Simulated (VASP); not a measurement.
Calculation: PBE GGA, VASP's PBE PAW potentials (set 64) (plane waves; VASP 6.6.1).

VASP ran on this input.

**POSCAR**
```
FeSi64
1.0
 10.9370747004   0.0000000000   0.0000000000
  0.0000000000  10.9370747004   0.0000000000
  0.0000000000   0.0000000000  10.9370747004
Si Fe
64 1
direct
  0.5000000000   0.0000000000   0.0000000000
  0.6250000000   0.1250000000   0.1250000000
  0.7500000000   0.2500000000   0.0000000000
  0.8750000000   0.3750000000   0.1250000000
  0.7500000000   0.0000000000   0.2500000000
  0.8750000000   0.1250000000   0.3750000000
  0.0000000000   0.0000000000   0.0000000000
  0.1250000000   0.1250000000   0.1250000000
  0.2500000000   0.2500000000   0.0000000000
  0.3739660000   0.3734850000   0.1251220000
  0.5000000000   0.5000000000   0.0000000000
  0.6250000000   0.6250000000   0.1250000000
  0.7500000000   0.7500000000   0.0000000000
  0.8750000000   0.8750000000   0.1250000000
  0.2500000000   0.0000000000   0.2500000000
  0.3710950000   0.1206910000   0.3718000000
  0.4977640000   0.2460350000   0.2539330000
  0.6254290000   0.3793020000   0.3786580000
  0.7500000000   0.5000000000   0.2500000000
  0.8750000000   0.6250000000   0.3750000000
  0.5000000000   0.0000000000   0.5000000000
  0.6250000000   0.1250000000   0.6250000000
  0.7500000000   0.2500000000   0.5000000000
  0.8750000000   0.3750000000   0.6250000000
  0.7500000000   0.0000000000   0.7500000000
  0.8750000000   0.1250000000   0.8750000000
  0.0000000000   0.5000000000   0.0000000000
  0.1250000000   0.6250000000   0.1250000000
  0.2500000000   0.7500000000   0.0000000000
  0.3750000000   0.8750000000   0.1250000000
  0.0000000000   0.2500000000   0.2500000000
  0.1260830000   0.3728400000   0.3766090000
  0.2471390000   0.5020650000   0.2510820000
  0.3759740000   0.6267570000   0.3753710000
  0.5000000000   0.7500000000   0.2500000000
  0.6250000000   0.8750000000   0.3750000000
  0.0000000000   0.0000000000   0.5000000000
  0.1250000000   0.1250000000   0.6250000000
  0.2536560000   0.2492650000   0.5004800000
  0.3761170000   0.3793120000   0.6265250000
  0.4995110000   0.4974630000   0.5035510000
  0.6250000000   0.6250000000   0.6250000000
  0.7500000000   0.7500000000   0.5000000000
  0.8750000000   0.8750000000   0.6250000000
  0.2500000000   0.0000000000   0.7500000000
  0.3750000000   0.1250000000   0.8750000000
  0.5000000000   0.2500000000   0.7500000000
  0.6250000000   0.3750000000   0.8750000000
  0.7500000000   0.5000000000   0.7500000000
  0.8750000000   0.6250000000   0.8750000000
  0.0000000000   0.7500000000   0.2500000000
  0.1250000000   0.8750000000   0.3750000000
  0.0000000000   0.5000000000   0.5000000000
  0.1250000000   0.6250000000   0.6250000000
  0.2500000000   0.7500000000   0.5000000000
  0.3750000000   0.8750000000   0.6250000000
  0.0000000000   0.2500000000   0.7500000000
  0.1250000000   0.3750000000   0.8750000000
  0.2500000000   0.5000000000   0.7500000000
  0.3750000000   0.6250000000   0.8750000000
  0.5000000000   0.7500000000   0.7500000000
  0.6250000000   0.8750000000   0.8750000000
  0.0000000000   0.7500000000   0.7500000000
  0.1250000000   0.8750000000   0.8750000000
  0.3761270000   0.3775520000   0.3754030000
```

INCAR:
```
SYSTEM  =  FeSi64
PREC  =  Normal; ENCUT  =  400; LREAL  =  Auto
LASPH  =  T; ISYM  =  0; NELECT  =  262.0
EDIFF  =  1E-5; NELM  =  100; NELMIN  =  4
ALGO  =  Fast; LMAXMIX  =  4
ISMEAR  =  0; SIGMA  =  0.05
GGA  =  PE
MAGMOM  =  0.0 0.0 0.0 0.0 0.0 0.0 0.0 0.0 0.0 0.0 0.0 0.0 0.0 0.0 0.0 0.0 0.0 0.0 0.0 0.0 0.0 0.0 0.0 0.0 0.0 0.0 0.0 0.0 0.0 0.0 0.0 0.0 0.0 0.0 0.0 0.0 0.0 0.0 0.0 0.0 0.0 0.0 0.0 0.0 0.0 0.0 0.0 0.0 0.0 0.0 0.0 0.0 0.0 0.0 0.0 0.0 0.0 0.0 0.0 0.0 0.0 0.0 0.0 0.0 3.0
ISPIN  =  2
IBRION  =  2; NSW  =  60; ISIF  =  2
EDIFFG  =  -0.03
LWAVE  =  F; LCHARG  =  F; LORBIT  =  10
```

**KPOINTS**
```
Automatic mesh
0
Gamma
1 1 1
0 0 0
```

POTCAR, in this order: Si Fe (PBE.64 set). Program: vasp_gam.

The cell is charged, with a uniform compensating background. The supercell is sampled at Γ alone, which is coarse: total energies, pressure and levels can be off, energies of defects by several tenths of an eV.

Problem. Estimate the energy per atom (σ→0), cell moment.

Solution. 
```yaml
energy per atom (σ→0): -5.533 eV/atom
cell_moment: 3.95 μB
```

File OSZICAR:
```
...
       N       E                     dE             d eps       ncg     rms          rms(c)
DAV:   1    -0.359631255370E+03   -0.60022E-03   -0.19615E-01   688   0.747E-01    0.235E-01
RMM:   2    -0.359632047511E+03   -0.79214E-03   -0.30897E-03   668   0.156E-01    0.190E-01
RMM:   3    -0.359632570289E+03   -0.52278E-03   -0.23659E-03   735   0.135E-01    0.282E-01
RMM:   4    -0.359632120327E+03    0.44996E-03   -0.91587E-04   682   0.811E-02    0.408E-02
RMM:   5    -0.359632131761E+03   -0.11434E-04   -0.13652E-04   596   0.258E-02    0.218E-02
RMM:   6    -0.359632134273E+03   -0.25114E-05   -0.34988E-05   459   0.158E-02
  12 F= -.35963213E+03 E0= -.35962849E+03  d E =-.147535E-02  mag=     3.9530
```

The cell is a supercell with a defect, built from Si (diamond): Fe_i, charge +2. The charge is that of the cell, not of the iron: the iron sphere holds 2.06 μB of the moment, while about 0.9 μB is spread thinly over all the silicon atoms, as for a hole in the valence band. The cell moment is thus not that of a localised Fe²⁺ ion.
